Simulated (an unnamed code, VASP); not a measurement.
# Cross-check of BP (honeycomb BP, 2 layers, AB stacking) between VASP and the unnamed code

Wanted: the spread between two codes on one cell, functional and k mesh. Of the first pair: The structure shown is the start of the unnamed-code relaxation below; VASP solves that cell, so the two are compared at the walk's first step.

Method: plane waves, with VASP 6.6.1 beside it; PBE with D3(BJ), in the unnamed code.

## Step 1: Set-up

The cell holds 4 atoms: 2 P and 2 B. Its edges and angles: a = 3.210 Å, b = 3.210 Å, c = 19.300 Å, α = 90.0°, β = 90.0°, γ = 120.0°. Vacuum lies along c.

## Step 2: unnamed code: relaxation, PBE with D3(BJ)

The unnamed code runs on its default PAW (the set named soft_2) files.

The two programs are compared at the cell with which this relaxation starts, whose forces are those of its first step.

File input.yaml:

```yaml
crystal:
  lattice:
    - [3.21, 0.0, 0.0]
    - [-1.605, 2.7799415461, 0.0]
    - [0.0, 0.0, 19.3]
  atoms:
    - { symbol: P, position: [0.6666666667, 0.3333333333, 0.414507772] }
    - { symbol: B, position: [0.3333333333, 0.6666666667, 0.414507772] }
    - { symbol: P, position: [0.0, 0.0, 0.585492228] }
    - { symbol: B, position: [0.6666666667, 0.3333333333, 0.585492228] }
kpoints:
  mp_grid: { grid: [12, 12, 1] }
hamiltonian:
  xc: pbe
  dispersion: d3bj
scf:
  occupations: { method: fermi_dirac, width: 0.05 }
  convergence: { dr2_threshold: 1.0e-08 }
efield:
  axis: 3
  dipole_correction: true
  ramp_position: 0.97
  ramp_width: 0.04
relax:
  f_tol: 0.01
  cell: { fix: [c, alpha, beta] }
output:
  write_potential: true
  write_density: true
  volumetric_format: npy
```

Command:

```
> dft run input.yaml --threads 2 --pin off --max-ram 4096MiB --backend cpu --events-out ev --progress --plain --runs-dir out
```

Numbers of over 12 decimals in the logs are rounded to 6 here.

What it wrote:

```text
Warning: relax.cell: scf.convergence.dr2_threshold = 1e-8 eV is looser than the 4e-10 eV advised for a relaxation that steers and ends on the stress (1e-10 eV for each atom of the cell: 4). What an SCF threshold leaves in a stress goes as its square root, and in the free energy as the threshold itself, and one threshold admits the most on a small cell: [figures from the program's tests cut] Set scf.convergence.dr2_threshold to 4e-10 eV or tighter. The threshold is an SCF's pass mark: one that does not reach it within its budget of iterations ends unconverged, or closes short of it on a stop that the run arms, and scf.convergence.dr2_threshold's page says what that costs each kind of run
Engine: dft, x86_64-unknown-linux-gnu
Pseudopotentials: kind: paw
Pseudopotential: P, paw, valence charge 5, recommended cutoff 420 eV (normal), P.paw
Pseudopotential: B, paw, valence charge 3, recommended cutoff 420 eV (normal), B.paw
Functional definition: PBE
  parameter kappa = 0.804
  parameter beta = 0.066725
  exchange = pbe_x(kappa = kappa, mu = beta*pi^2/3)
  correlation = pbe_c(beta = beta)
Crystal: 4 atoms, lattice volume = 172.226 Å³
Basis set: ecut = 420 eV, 3437 PW (Γ), exchange–correlation on 48×48×270 points (8 copies of the dense FFT grid, shifted against one another)
Bands: 12, of which v1, the nominal top of the filled ones, is band 8 counted from 1 (7 counted from 0)
Symmetry: 6 space group operations
Space group: P3m1 (ITA 156), of the structure as read, at distance tolerance 5.6e-5 Å
k-points: 19 of 144 (time reversal used)
Non-local potential: P, projectors of the file, l = 0: 2, l = 1: 2, l = 2: 2
Non-local potential: B, projectors of the file, l = 0: 2, l = 1: 2, l = 2: 1
PAW form: soft (Blöchl's): semilocal exchange-correlation on the pseudo side does not see the compensation charge
PAW one-centre angular grid: P, 110 points (default); XC on 64 Gauss nodes
PAW one-centre angular grid: B, 110 points (default); XC on 64 Gauss nodes
Initial density: superposition of atomic densities (neutral atoms: chi_scale 0, normalization atom), corrected by the library's trained network
Initial wavefunctions: pseudopotential atomic-orbital guess
Functional: x = pbe(κ = 0.804, μ = 0.219515), c = pbe(β = 0.066725)
SCF iter   1: F=—  HF=-1824.038287 eV  |F-HF|=—  |Δ(HF+E_count)|=         —  Δρ=1.90e-3  dr2=1.93e-2  ethr=1.77e-3  p=-0.000 e·Å  D=-1.58e-4 V/Å  ΔV_dip=0.00 eV  dr2_dipole=2.82e-3  V_vac-E_F(+/−)=4.51/4.51 eV  ⟨swp⟩=9.1  Hψ=2130  notcnv=0
efield: sawtooth ramp at fractional position 0.9700 (set: `efield.ramp_position`, or a place that a band, a saddle search or an elastic batch's reference lends), width 0.0400; the density the first Hamiltonian is built on has a dipole p = -0.000 e·Å; the dipole correction subtracts the counter field D = -1.58e-4 V/Å, which shifts the + side's vacuum level by +0.00 eV against the − side's; the planar-averaged density in the ramp window peaks in size at 7.5e-5 e/Å³
preconditioner: auto → none  [insulator: Δε(μ)=0.839 eV  Ē_g=9.787 eV  σ=0.050 eV  W_gap=1.00  n_scr=10 (ndim 8)  ℏωp=11.3 eV  f_vac=0.601  D(μ)=0.00/eV (n_scr^D=0)  ε∞_Penn≈2.3]
SCF iter   2: F=—  HF=-1824.042541 eV  |F-HF|=—  |Δ(HF+E_count)|=   4.25e-3  Δρ=1.53e-3  dr2=3.87e-2  ethr=1.21e-4  p=-0.037 e·Å  D=-3.86e-2 V/Å  ΔV_dip=0.75 eV  dr2_dipole=1.43e-2  V_vac-E_F(+/−)=5.16/4.41 eV  ⟨swp⟩=3.9  Hψ=659  notcnv=0
SCF iter   3: F=—  HF=-1824.035444 eV  |F-HF|=—  |Δ(HF+E_count)|=   7.10e-3  Δρ=6.49e-4  dr2=4.77e-3  ethr=1.21e-4  p=-0.002 e·Å  D=-1.80e-3 V/Å  ΔV_dip=0.03 eV  dr2_dipole=1.79e-3  V_vac-E_F(+/−)=4.76/4.72 eV  ⟨swp⟩=3.0  Hψ=478  notcnv=0
SCF iter   4: F=—  HF=-1824.034620 eV  |F-HF|=—  |Δ(HF+E_count)|=   8.24e-4  Δρ=3.04e-4  dr2=3.03e-4  ethr=2.98e-5  p=-0.011 e·Å  D=-1.12e-2 V/Å  ΔV_dip=0.22 eV  dr2_dipole=1.37e-6  V_vac-E_F(+/−)=4.86/4.65 eV  ⟨swp⟩=1.5  Hψ=395  notcnv=0
SCF iter   5: F=—  HF=-1824.034645 eV  |F-HF|=—  |Δ(HF+E_count)|=   2.42e-5  Δρ=1.48e-4  dr2=3.13e-5  ethr=1.90e-6  p=-0.011 e·Å  D=-1.11e-2 V/Å  ΔV_dip=0.21 eV  dr2_dipole=5.00e-7  V_vac-E_F(+/−)=4.91/4.69 eV  ⟨swp⟩=2.4  Hψ=363  notcnv=0
SCF iter   6: F=—  HF=-1824.034682 eV  |F-HF|=—  |Δ(HF+E_count)|=   3.76e-5  Δρ=3.39e-5  dr2=1.20e-6  ethr=1.95e-7  p=-0.011 e·Å  D=-1.11e-2 V/Å  ΔV_dip=0.21 eV  dr2_dipole=1.31e-9  V_vac-E_F(+/−)=4.93/4.71 eV  ⟨swp⟩=2.2  Hψ=400  notcnv=0
SCF iter   7: F=—  HF=-1824.034678 eV  |F-HF|=—  |Δ(HF+E_count)|=   4.22e-6  Δρ=7.86e-6  dr2=8.32e-8  ethr=7.51e-9  p=-0.011 e·Å  D=-1.11e-2 V/Å  ΔV_dip=0.21 eV  dr2_dipole=3.24e-11  V_vac-E_F(+/−)=4.93/4.72 eV  ⟨swp⟩=2.2  Hψ=397  notcnv=0
[...]
SCF iter   6: F=—  HF=-1824.054011 eV  |F-HF|=—  |Δ(HF+E_count)|=   2.92e-7  Δρ=1.15e-5  dr2=1.71e-7  ethr=1.49e-8  p=-0.008 e·Å  D=-8.23e-3 V/Å  ΔV_dip=0.16 eV  dr2_dipole=2.36e-8  V_vac-E_F(+/−)=4.84/4.68 eV  ⟨swp⟩=2.4  Hψ=281  notcnv=0
SCF iter   7: F=-1824.054011 eV  HF=-1824.054011 eV  |F-HF|=3.17e-9  |Δ(HF+E_count)|=   6.12e-8  Δρ=2.93e-6  dr2=9.72e-9  ethr=6.25e-11  p=-0.008 e·Å  D=-8.26e-3 V/Å  ΔV_dip=0.16 eV  dr2_dipole=4.55e-10  V_vac-E_F(+/−)=4.84/4.68 eV  ⟨swp⟩=9.1  Hψ=1760  notcnv=0
SCF 5 converged in 7 iterations: F = -1824.054011 eV  dr2 = 9.72e-9
relax step   5: F+E_penalty+E_count = -1824.05401139 eV  Δ(F+E_penalty+E_count) = -1.270e-4 eV  max|allowed force component| = 1.582e-3 eV/Å  Δτ_max = 0.0106 Å  P = -0.002 GPa  Ω = 171.402 Å³  energy of the carried Pulay correction = +1.754e-4 eV  fix = [c, alpha, beta]  reactions: c -0.008 GPa  (7 SCF iters, accepted)
Initial wavefunctions: pseudopotential atomic-orbital guess (no wavefunctions were taken with the density)
iter 1 solved again at ethr=1.42e-6 eV; its pass at ethr=3.10e-3 eV (dr2=2.27e-4 eV) is discarded
SCF iter   1: F=—  HF=-1824.053850 eV  |F-HF|=—  |Δ(HF+E_count)|=         —  Δρ=6.40e-6  dr2=1.56e-8  ethr=1.42e-6  p=-0.008 e·Å  D=-8.26e-3 V/Å  ΔV_dip=0.16 eV  dr2_dipole=5.37e-10  V_vac-E_F(+/−)=4.84/4.68 eV  ⟨swp⟩=4.0  Hψ=2832  notcnv=0
efield: sawtooth ramp at fractional position 0.9700 (set: `efield.ramp_position`, or a place that a band, a saddle search or an elastic batch's reference lends), width 0.0400; the density the first Hamiltonian is built on has a dipole p = -0.008 e·Å; the dipole correction subtracts the counter field D = -8.26e-3 V/Å, which shifts the + side's vacuum level by +0.16 eV against the − side's; the planar-averaged density in the ramp window peaks in size at 2.4e-7 e/Å³
eigensolver tolerance schedule: the retry pair's looser diagonalisation over-reported the residual by 14584.78 of it (diagonalisation noise at an unbounded share of the residual, at the tolerance the schedule requests for it); recorded, not acted on — ethr = c·dr2/N_el stays at c = 1.0e-1
preconditioner: auto → none  [insulator: Δε(μ)=0.743 eV  Ē_g=9.813 eV  σ=0.050 eV  W_gap=1.00  n_scr=10 (ndim 8)  ℏωp=11.3 eV  f_vac=0.587  D(μ)=0.00/eV (n_scr^D=0)  ε∞_Penn≈2.3]
SCF iter   2: F=—  HF=-1824.053840 eV  |F-HF|=—  |Δ(HF+E_count)|=   9.35e-6  Δρ=3.28e-6  dr2=9.01e-9  ethr=6.25e-11  p=-0.008 e·Å  D=-8.28e-3 V/Å  ΔV_dip=0.16 eV  dr2_dipole=1.69e-9  V_vac-E_F(+/−)=4.84/4.68 eV  ⟨swp⟩=11.0  Hψ=2244  notcnv=0
SCF iter   3: F=—  HF=-1824.053840 eV  |F-HF|=—  |Δ(HF+E_count)|=   9.93e-9  Δρ=1.77e-6  dr2=1.17e-8  ethr=5.63e-11  p=-0.008 e·Å  D=-8.25e-3 V/Å  ΔV_dip=0.16 eV  dr2_dipole=4.83e-9  V_vac-E_F(+/−)=4.84/4.68 eV  ⟨swp⟩=2.1  Hψ=332  notcnv=0
SCF iter   4: F=-1824.053840 eV  HF=-1824.053840 eV  |F-HF|=4.38e-10  |Δ(HF+E_count)|=  3.93e-10  Δρ=5.34e-7  dr2=6.35e-10  ethr=5.63e-11  p=-0.008 e·Å  D=-8.27e-3 V/Å  ΔV_dip=0.16 eV  dr2_dipole=1.95e-10  V_vac-E_F(+/−)=4.84/4.68 eV  ⟨swp⟩=7.2  Hψ=1479  notcnv=0
SCF 6 converged in 4 iterations: F = -1824.053840 eV  dr2 = 6.35e-10
relax step   6: F+E_penalty+E_count = -1824.05384028 eV  Δ(F+E_penalty+E_count) = +1.711e-4 eV  max|allowed force component| = 1.619e-3 eV/Å  Δτ_max = 0.0000 Å  P = -0.004 GPa  Ω = 171.402 Å³  fix = [c, alpha, beta]  reactions: c -0.013 GPa  stress off target by 8.44e-4 GPa on what of the cell is left free  SCF on the basis re-selected at this cell (its energy is not comparable with the rows above)  (4 SCF iters)
basis re-selected at this cell: Δ(F+E_penalty+E_count) = +1.711e-4 eV, ΔP = -0.002 GPa vs the last step (what re-selecting the basis moved, of the pressure what is left beyond the Pulay correction that the steps carried, after the strain that the cell walked since its last selection, with what the two solves' SCF thresholds leave and, on support functions, any second-order correction that the steps lacked; it is no m [...]
WARN: The output density's exchange-correlation potential varies sharply where the density is thin. Do not read a vacuum level from v_tot or v_xc, or from such a field of the output density. On a cell that repeats whose density bears no net charge and no dipole along the vacuum's axis use v_es (v_loc + v_h of the components); under efield.dipole_correction with no amplitude use v_es + v_field, which holds any externa [...]
SCF converged after 4 iterations
Free energy (F): -1824.053840 eV
Harris-Foulkes:  -1824.053840 eV  (|F-HF|=4.38e-10)
Internal energy: -1824.053825 eV  (E = F + TS)
E sigma→0 (E₀):  -1824.053833 eV
Entropy (-TS):   -0.000015 eV (-0.004 meV/atom)
Fermi energy:    -0.899944 eV
Dipole field:    D = -0.008252 V/Å  (p = -0.007817 e·Å, saw-weighted, corrected)
Work function:   Φ+ = 4.8355 eV   Φ− = 4.6762 eV
Levels:          The Fermi level and band energies are counted from a zero that moves with the ramp; work functions are not
--- Per-component energies (eV) ---
  E_band       = -117.443753
  E_kinetic    = 238.035418
  E_local      = -4018.786335  (includes V_loc(G=0)·N_el)
  E_nonlocal   = 92.051290
  E_hartree    = 1894.208410
  E_xc         = -186.489629
  E_vxc        = -196.499545  (∫ρ·V_xc dr)
  E_paw        = -1296.232314  (= ΣΔE_a)
  E_vpaw       = -20.687324  (= ΣTr[D̂ρ^β])
  E_aug_tail   = 0.000001  (compensation charges beyond the density's cutoff)
  E_efield     = 0.000032  (sawtooth field / dipole correction)
  E_vefield    = 0.025829  (∫n·V_field dr)
  E_ewald      = 1453.881568
  E_disp       = -0.722266  (pairwise vdW)
  E_smearing   = -0.000015  (= −TS)
  E_closure    = 0.000000  (closes the sum)
  Σ components = -1824.053840   (vs F -1824.053840, Δ=0.00e0)
--- Forces (eV/Å), atoms counted from 1 ---
  atom   1  P      0.00000000    -0.00000000     0.00063965
  atom   2  B      0.00000000    -0.00000000     0.00161353
  atom   3  P     -0.00000000     0.00000000    -0.00105828
  atom   4  B     -0.00000000    -0.00000000    -0.00121512
  max |Σ_I F_I| component: 2.02e-5 eV/Å
--- Stress (GPa, compression-positive) ---
        0.000844      -0.000000       0.000000
       -0.000000       0.000844      -0.000000
        0.000000      -0.000000      -0.013244
  P = ⅓ Tr σ = -0.0039 GPa (-0.039 kbar)
--- Band table (eV; the first three rows and the last of 19) ---
  k-point 0: bands = [... 4 lower, -3.0271, -3.0271, -2.8698, -2.8698, 2.5238, 3.2810, 3.2921, 3.2921]
  k-point 1: bands = [... 4 lower, -3.5688, -3.4028, -3.2358, -3.0731, 2.6346, 3.0647, 3.2723, 3.4521]
  k-point 2: bands = [... 4 lower, -4.6619, -4.3054, -3.7161, -3.5447, 2.5810, 2.7903, 3.1462, 3.8275]
  k-point 18: bands = [... 4 lower, -7.6834, -7.5247, -1.6584, -1.2737, -0.5310, -0.0623, 4.8707, 5.2261]
--- Relaxed structure (5 steps of the walk, 5 accepted, 1 SCFs on fresh bases) ---
  F+E_penalty+E_count = -1824.05384028 eV   max|allowed force component| = 1.619e-3 eV/Å   (the final SCF, on the basis selected at the relaxed cell)
  cell:  # Å, volume = 171.4023 Å³
    - [3.202318, 0.0, 0]
    - [-1.601159, 2.773288, 0]
    - [0, 0, 19.3]
  atoms:
    - { symbol: P, position: [0.666667, 0.333333, 0.408573] }
    - { symbol: B, position: [0.333333, 0.666667, 0.407508] }
    - { symbol: P, position: [2.2603388052573694e-17, -9.251858538489117e-17, 0.592311] }
    - { symbol: B, position: [0.666667, 0.333333, 0.591608] }
```

Elapsed: 4.6 s, on 2 threads of AMD EPYC 9R45 (Zen 5), shared host; peak memory 0.43 GiB.

[end of part 1 of 2]

[Lines on the potential files, build, host, timing and source positions are cut from VASP's logs without a mark.]

[Logs are printed without paths, hosts, clocks, repeated set-up lines and the standing remarks that a program may print on its own settings, such as how far it seeks lower states.]

[Hosts, paths, dates, database ids (printed as entryN), source tags and the programs' standing remarks are cut or masked in the printed files.]

[VASP runs that did not converge can be left out without a line of their own.]
